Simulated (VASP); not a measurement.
PbSe (relaxed from the rock salt structure, space group Fm-3m) is relaxed at rising pressure, each step from the one before. Symmetry mostly holds the structure type, and other phases were not tried. The mesh follows the cell, and a change of mesh leaves a small step in the series.

Here is the system:

Space group Fm-3m (No. 225); a = b = c = 6.0995 Å, α = β = γ = 90.00°

```
atom  site  symmetry       x       y       z
----  ----  --------  ------  ------  ------
Pb      4a      m-3m  0.0000  0.0000  0.0000
Se      4b      m-3m  0.5000  0.5000  0.5000
```
(The calculation used a cell of 2 atoms; values per cell refer to that cell.)

All values below come from PBEsol GGA, VASP's PBE PAW potentials (set 64) (plane waves; VASP). Settings: 500 eV cut-off, 8×8×8 Γ-centred mesh, Gaussian smearing of 0.050 eV, potentials Pb_d Se.

```tsv
P (GPa)	V (Å³/atom)	H − H(0) (eV/atom)	space group	k-mesh
0	28.37	0.000	Fm-3m	8×8×8
5	26.23	0.851	Fm-3m	8×8×8
10	(withheld)	(withheld)	Fm-3m	8×8×8
20	22.63	3.118	Fm-3m	8×8×8
30	(withheld)	(withheld)	Fm-3m	8×8×8
45	19.56	6.388	Fm-3m	9×9×9
```

Some entries are withheld; supply them.

- 30, V (Å³/atom): 21.18
- 30, H − H(0) (eV/atom): 4.482
- 10, V (Å³/atom): 24.72
- 10, H − H(0) (eV/atom): 1.644

Pressures at which the relaxation failed are left out.

Rock salt (Fm-3m) is the known phase of PbSe at ambient pressure. Real PbSe transforms to other structures under pressure, so the rows at high pressure describe rock salt held by symmetry, not the stable phase.
